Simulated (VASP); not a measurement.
Calculation: PBE GGA, VASP's PBE PAW potentials (set 64) (plane waves; VASP).

Input for VASP

KPOINTS:
```
Regular mesh
0
Gamma
15 15 15
0 0 0
```

INCAR:
```
SYSTEM = Pd
PREC = Accurate
ENCUT = 300
EDIFF = 1E-6
NELM = 100
ALGO = Normal
LREAL = .FALSE.
LASPH = .TRUE.
ISMEAR = 1
SIGMA = 0.1
GGA = PE
LMAXMIX = 4
LWAVE = .FALSE.
LCHARG = .FALSE.
ISIF = 2
```

POSCAR:
```
Pd
1
    0.0000000000     1.9198850000     1.9338420000
    1.9153160000     0.0000000000     1.9338420000
    1.9153160000     1.9198850000     0.0000000000
Pd
1
Direct
  0.0000000000   0.0000000000   0.0000000000
```

POTCAR, in this order: Pd (PBE.64 set). Program: vasp_std.

The resulting files:

File OUTCAR:
```
 ion  position               nearest neighbor table
   1  0.000  0.000  0.000-
  LATTYP: Found a face centered orthorhombic cell.
 ALAT       =     3.8306320000
 B/A-ratio  =     1.0023855071
 C/A-ratio  =     1.0096725553
 Subroutine PRICEL returns:
 Original cell was already a primitive cell.
 Subroutine GETGRP returns: Found  8 space group operations
The static configuration has the point symmetry D_2h.
The dynamic configuration has the point symmetry D_2h.
 Subroutine INISYM returns: Found  8 space group operations
 Subroutine IBZKPT returns following result:
 Found    512 irreducible k-points:

 Following reciprocal coordinates:
            Coordinates               Weight
  0.000000  0.000000  0.000000      1.000000
  0.066667  0.000000  0.000000      8.000000
  0.133333 -0.000000  0.000000      8.000000
  0.200000 -0.000000  0.000000      8.000000
  0.266667 -0.000000  0.000000      8.000000
  0.333333  0.000000 -0.000000      8.000000
  0.400000  0.000000  0.000000      8.000000
  0.466667 -0.000000  0.000000      8.000000
  0.066667  0.066667  0.000000      2.000000
  0.133333  0.066667  0.000000      8.000000
  0.200000  0.066667  0.000000      8.000000
  0.266667  0.066667 -0.000000      8.000000
  0.333333  0.066667  0.000000      8.000000
  0.400000  0.066667  0.000000      8.000000
  0.466667  0.066667  0.000000      8.000000
 -0.466667  0.066667  0.000000      8.000000
 -0.400000  0.066667  0.000000      8.000000
 -0.333333  0.066667  0.000000      8.000000
 -0.266667  0.066667  0.000000      8.000000
 -0.200000  0.066667 -0.000000      8.000000
 -0.133333  0.066667  0.000000      8.000000
 -0.066667  0.066667  0.000000      4.000000
  0.133333  0.133333  0.000000      2.000000
  0.200000  0.133333  0.000000      8.000000
  0.266667  0.133333  0.000000      8.000000
  0.333333  0.133333 -0.000000      8.000000
  0.400000  0.133333  0.000000      8.000000
  0.466667  0.133333 -0.000000      8.000000
 -0.466667  0.133333  0.000000      8.000000
 -0.400000  0.133333  0.000000      8.000000
 -0.333333  0.133333 -0.000000      8.000000
 -0.266667  0.133333  0.000000      8.000000
 -0.200000  0.133333  0.000000      8.000000
 -0.133333  0.133333  0.000000      4.000000
  0.200000  0.200000  0.000000      2.000000
  0.266667  0.200000  0.000000      8.000000
  0.333333  0.200000  0.000000      8.000000
  0.400000  0.200000  0.000000      8.000000
  0.466667  0.200000  0.000000      8.000000
 -0.466667  0.200000  0.000000      8.000000
   k-points           NKPTS =    512   k-points in BZ     NKDIM =    512   number of bands    NBANDS=      9
   number of dos      NEDOS =    301   number of ions     NIONS =      1
   total plane-waves  NPLWV =   4096
   dimension x,y,z NGX =    16 NGY =   16 NGZ =   16
   dimension x,y,z NGXF=    32 NGYF=   32 NGZF=   32
   ions per type =               1
   PREC   = accura    normal or accurate (medium, high low for compatibility)
   ISTART =      0    job   : 0-new  1-cont  2-samecut
   ICHARG =      2    charge: 1-file 2-atom 10-const
   ISPIN  =      1    spin polarized calculation?
   LNONCOLLINEAR =      F non collinear calculations
   LSORBIT =      F    spin-orbit coupling
   INIWAV =      1    electr: 0-lowe 1-rand  2-diag
   ENCUT  =  300.0 eV  22.05 Ry    4.70 a.u.   3.85  3.84  3.83*2*pi/ulx,y,z
   NELM   =    100;   NELMIN=  2; NELMDL= -5     # of ELM steps
   EDIFF  = 0.1E-05   stopping-criterion for ELM
   LREAL  =      F    real-space projection
   NLSPLINE    = F    spline interpolate recip. space projectors
...
```

### OSZICAR
```
       N       E                     dE             d eps       ncg     rms          rms(c)
DAV:   1     0.209336845143E+02    0.20934E+02   -0.37907E+03  9896   0.640E+02
DAV:   2    -0.526083073556E+01   -0.26195E+02   -0.25211E+02  9749   0.144E+02
DAV:   3    -0.546126969721E+01   -0.20044E+00   -0.19878E+00 10751   0.139E+01
DAV:   4    -0.546216142518E+01   -0.89173E-03   -0.89168E-03 10363   0.859E-01
DAV:   5    -0.546217090792E+01   -0.94827E-05   -0.94832E-05 10897   0.752E-02    0.852E+00
DAV:   6    -0.520035102022E+01    0.26182E+00   -0.11150E+00  9443   0.997E+00    0.427E+00
DAV:   7    -0.518560476363E+01    0.14746E-01   -0.15813E-02 10550   0.107E+00    0.212E+00
DAV:   8    -0.518133756368E+01    0.42672E-02   -0.11810E-03  9925   0.295E-01    0.804E-02
DAV:   9    -0.518134335857E+01   -0.57949E-05   -0.11697E-05 11043   0.366E-02    0.123E-02
DAV:  10    -0.518134763677E+01   -0.42782E-05   -0.16688E-06 10226   0.102E-02    0.347E-03
DAV:  11    -0.518134760867E+01    0.28103E-07   -0.51337E-08  4833   0.215E-03
   1 F= -.51813476E+01 E0= -.51816295E+01  d E =0.845559E-03
```

### OUTCAR
```
------------------------ aborting loop because EDIFF is reached ----------------------------------------
  FORCE on cell =-STRESS in cart. coord.  units (eV):
  Direction    XX          YY          ZZ          XY          YZ          ZX
  --------------------------------------------------------------------------------------
  Total        1.3129691      1.2988404      1.2446945     -0.0000000      0.0000000      0.0000000
  in kB      147.9103087    146.3186617    140.2189569     -0.0000000      0.0000000      0.0000000
  external PRESSURE =     144.8159758 kB  Pullay stress =       0.0000000 kB
  volume of cell :       14.22
      direct lattice vectors                 reciprocal lattice vectors
     0.000000000  1.919885000  1.933842000    -0.261053529  0.260432265  0.258552664
     1.915316000  0.000000000  1.933842000     0.261053529 -0.260432265  0.258552664
     1.915316000  1.919885000  0.000000000     0.261053529  0.260432265 -0.258552664
 POSITION                                       TOTAL-FORCE (eV/Angst)
 -----------------------------------------------------------------------------------
      0.00000      0.00000      0.00000         0.000000      0.000000      0.000000
 -----------------------------------------------------------------------------------
    total drift:                                0.000000      0.000000      0.000000
  FREE ENERGIE OF THE ION-ELECTRON SYSTEM (eV)
  ---------------------------------------------------
  free  energy   TOTEN  =        -5.1813476087 eV

  energy  without entropy=       -5.1821931679  energy(sigma->0) =       -5.18162946
```
(Selected blocks of OUTCAR.)

### OUTCAR
```
 val. band max:       10.3951546655   @ k =   0.4667   0.0000   0.0667

 cond. band min:      10.4025738653   @ k =  -0.4000   0.0667   0.0667


 Fermi energy:        10.3995494804

 k-point     1 :       0.0000    0.0000    0.0000
  band No.  band energies     occupation
      1       2.9819      2.00000
      2       7.3531      2.00000
      3       7.4232      2.00000
      4       7.4460      2.00000
      5       9.0717      2.00000
      6       9.1639      2.00000
      7      27.6163      0.00000
      8      32.4582      0.00000
      9      32.6458      0.00000

 k-point     2 :       0.0667    0.0000    0.0000
  band No.  band energies     occupation
      1       3.1485      2.00000
      2       7.3336      2.00000
      3       7.4498      2.00000
      4       7.4955      2.00000
      5       9.0448      2.00000
      6       9.1333      2.00000
      7      27.8044      0.00000
      8      31.5565      0.00000
      9      32.7449      0.00000

 k-point     3 :       0.1333   -0.0000    0.0000
  band No.  band energies     occupation
      1       3.6192      2.00000
      2       7.2070      2.00000
      3       7.5814      2.00000
      4       7.6377      2.00000
      5       9.0039      2.00000
      6       9.0795      2.00000
      7      28.1608      0.00000
      8      29.6497      0.00000
      9      33.3142      0.00000

 k-point     4 :       0.2000   -0.0000    0.0000
  band No.  band energies     occupation
      1       4.2719      2.00000
      2       7.1570      2.00000
      3       7.6884      2.00000
      4       7.7557      2.00000
      5       9.0704      2.00000
      6       9.1200      2.00000
      7      26.9882      0.00000
      8      28.9146      0.00000
      9      34.1360      0.00000

 k-point     5 :       0.2667   -0.0000    0.0000
  band No.  band energies     occupation
      1       4.7994      2.00000
      2       7.5284      2.00000
      3       7.6562      2.00000
...
```

At this cut-off the stress carries a Pulay error, which pulls relaxed volumes low.

The compound is Pd in the fcc structure. The cell was not relaxed at this level: it is compressed and slightly strained from cubic to face-centred orthorhombic, with its one atom on a lattice point. The run is one of a series of settings (ENCUT = 300 against the base run), some of them coarse on purpose.
